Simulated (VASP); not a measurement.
Output of a VASP run:

OSZICAR:
```
       N       E                     dE             d eps       ncg     rms          rms(c)
DAV:   1     0.151427271073E+03    0.15143E+03   -0.10804E+04   768   0.114E+03
DAV:   2    -0.153770083153E+02   -0.16680E+03   -0.16475E+03  1024   0.287E+02
DAV:   3    -0.233677550841E+02   -0.79907E+01   -0.79801E+01  1336   0.606E+01
DAV:   4    -0.234925839445E+02   -0.12483E+00   -0.12481E+00  1080   0.720E+00
DAV:   5    -0.234976033516E+02   -0.50194E-02   -0.50194E-02  1232   0.969E-01    0.167E+01
DAV:   6    -0.214385069171E+02    0.20591E+01   -0.87134E+00   904   0.164E+01    0.840E+00
DAV:   7    -0.213809365163E+02    0.57570E-01   -0.63483E-01  1184   0.482E+00    0.380E+00
DAV:   8    -0.213859527091E+02   -0.50162E-02   -0.83532E-02  1056   0.197E+00    0.768E-01
DAV:   9    -0.213868003077E+02   -0.84760E-03   -0.10234E-02  1000   0.724E-01    0.438E-01
DAV:  10    -0.213870859338E+02   -0.28563E-03   -0.16886E-03  1104   0.309E-01    0.166E-01
DAV:  11    -0.213870559006E+02    0.30033E-04   -0.14920E-04  1080   0.823E-02    0.513E-02
DAV:  12    -0.213870839229E+02   -0.28022E-04   -0.62682E-05   952   0.551E-02    0.268E-02
DAV:  13    -0.213870835501E+02    0.37278E-06   -0.20763E-06   840   0.866E-03
   1 F= -.21387084E+02 E0= -.21387084E+02  d E =-.158644E-10
```

File OUTCAR:
```
------------------------ aborting loop because EDIFF is reached ----------------------------------------
  FORCE on cell =-STRESS in cart. coord.  units (eV):
  Direction    XX          YY          ZZ          XY          YZ          ZX
  --------------------------------------------------------------------------------------
  Total        0.5817407      0.5817407      0.7180610      0.0000000      0.0000000     -0.0000000
  in kB       13.8046123     13.8046125     17.0394717      0.0000000      0.0000000     -0.0000000
  external PRESSURE =      14.8828988 kB  Pullay stress =       0.0000000 kB
  volume of cell :       67.52
      direct lattice vectors                 reciprocal lattice vectors
     1.830000000 -3.169653000  0.000000000     0.273224044 -0.157745974  0.000000000
     1.830000000  3.169653000  0.000000000     0.273224044  0.157745974  0.000000000
     0.000000000  0.000000000  5.820000000     0.000000000  0.000000000  0.171821306
 POSITION                                       TOTAL-FORCE (eV/Angst)
 -----------------------------------------------------------------------------------
      0.00000      0.00000      0.00000        -0.000000     -0.000000      0.000000
      1.83000      1.05655      1.45500        -0.000000      0.000000     -0.044637
      1.83000     -1.05655      4.36500         0.000000     -0.000000      0.044637
 -----------------------------------------------------------------------------------
    total drift:                               -0.000000      0.000000      0.000000
  FREE ENERGIE OF THE ION-ELECTRON SYSTEM (eV)
  ---------------------------------------------------
  free  energy   TOTEN  =       -21.3870835501 eV

  energy  without entropy=      -21.3870835501  energy(sigma->0) =      -21.38708355
```
(Selected blocks of OUTCAR.)

### POSCAR
```
ZrS2
1
    1.8300000000    -3.1696530000     0.0000000000
    1.8300000000     3.1696530000     0.0000000000
    0.0000000000     0.0000000000     5.8200000000
Zr S
1 2
Direct
  0.0000000000   0.0000000000   0.0000000000
  0.3333330000   0.6666670000   0.2500000000
  0.6666670000   0.3333330000   0.7500000000
```

Problem. Reconstruct the remaining input files.

Solution. Several could match; the one computed here: the input of the run itself, PBE GGA, plane waves, VASP's PBE PAW potentials (set 64).

**INCAR**
```
SYSTEM  =  ZrS2
PREC  =  Accurate; ENCUT  =  400; LREAL  =  .False.
LASPH  =  .True.
EDIFF  =  1E-6; NELM  =  100; ALGO  =  Normal
LMAXMIX  =  4
ISMEAR  =  0; SIGMA  =  0.05
GGA  =  PE
ISIF  =  2
LWAVE  =  .False.; LCHARG  =  .False.
```

**KPOINTS**
```
Automatic mesh
0
Gamma
6 6 4
0 0 0
```

POTCAR, in this order: Zr_sv S (PBE.64 set). Program: vasp_std.

The compound is ZrS2 in the 1T layered structure. The cell was not relaxed at this level.
